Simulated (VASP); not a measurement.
ZrN (rock salt) is relaxed at rising pressure, each step from the one before. Symmetry mostly holds the structure type, and other phases were not tried. The mesh follows the cell, and a change of mesh leaves a small step in the series.

Consider the following.

```cif
data_N4Zr4
_chemical_formula_sum 'Zr4 N4'
_space_group_name_H-M_alt 'Fm-3m'
_space_group_IT_number 225
_space_group_name_Hall '-F 4 2 3'
_cell_length_a 4.52841
_cell_length_b 4.52841
_cell_length_c 4.52841
_cell_angle_alpha 90.000
_cell_angle_beta 90.000
_cell_angle_gamma 90.000
loop_
_atom_site_label
_atom_site_type_symbol
_atom_site_symmetry_multiplicity
_atom_site_Wyckoff_symbol
_atom_site_fract_x
_atom_site_fract_y
_atom_site_fract_z
_atom_site_occupancy
Zr1 Zr 4 a 0.00000 0.00000 0.00000 1
N1 N 4 b 0.50000 0.50000 0.50000 1
```
(The calculation used a cell of 2 atoms; values per cell refer to that cell.)

These are LDA (Ceperley-Alder, Perdew-Zunger), VASP's LDA PAW potentials (set 64) (plane waves; VASP) values and carry that method's errors. Run with 620 eV cut-off, 14×14×14 Γ-centred mesh, first-order Methfessel-Paxton smearing of 0.10 eV, potentials Zr_sv N.

```json
[
 {"P (GPa)": "0", "V (Å³/atom)": "11.61", "H − H(0) (eV/atom)": "0.000", "space group": "Fm-3m", "gap on the mesh (eV)": "0.00", "k-mesh": "14×14×14"},
 {"P (GPa)": "5", "V (Å³/atom)": "11.41", "H − H(0) (eV/atom)": "0.359", "space group": "Fm-3m", "gap on the mesh (eV)": "0.00", "k-mesh": "14×14×14"},
 {"P (GPa)": "10", "V (Å³/atom)": "11.23", "H − H(0) (eV/atom)": "0.713", "space group": "Fm-3m", "gap on the mesh (eV)": "0.00", "k-mesh": "14×14×14"},
 {"P (GPa)": "20", "V (Å³/atom)": "(withheld)", "H − H(0) (eV/atom)": "(withheld)", "space group": "Fm-3m", "gap on the mesh (eV)": "0.00", "k-mesh": "14×14×14"},
 {"P (GPa)": "30", "V (Å³/atom)": "(withheld)", "H − H(0) (eV/atom)": "(withheld)", "space group": "Fm-3m", "gap on the mesh (eV)": "0.00", "k-mesh": "14×14×14"},
 {"P (GPa)": "45", "V (Å³/atom)": "10.27", "H − H(0) (eV/atom)": "3.055", "space group": "Fm-3m", "gap on the mesh (eV)": "0.00", "k-mesh": "14×14×14"}
]
```

Task: Fill in the missing entries.

Result: 
- 20, V (Å³/atom): 10.91
- 20, H − H(0) (eV/atom): 1.404
- 30, V (Å³/atom): 10.63
- 30, H − H(0) (eV/atom): 2.077

Pressures at which the relaxation failed are left out.

The compound is ZrN in the rock salt structure. The electron count is odd and the run is not spin-polarised, which forces a metal.
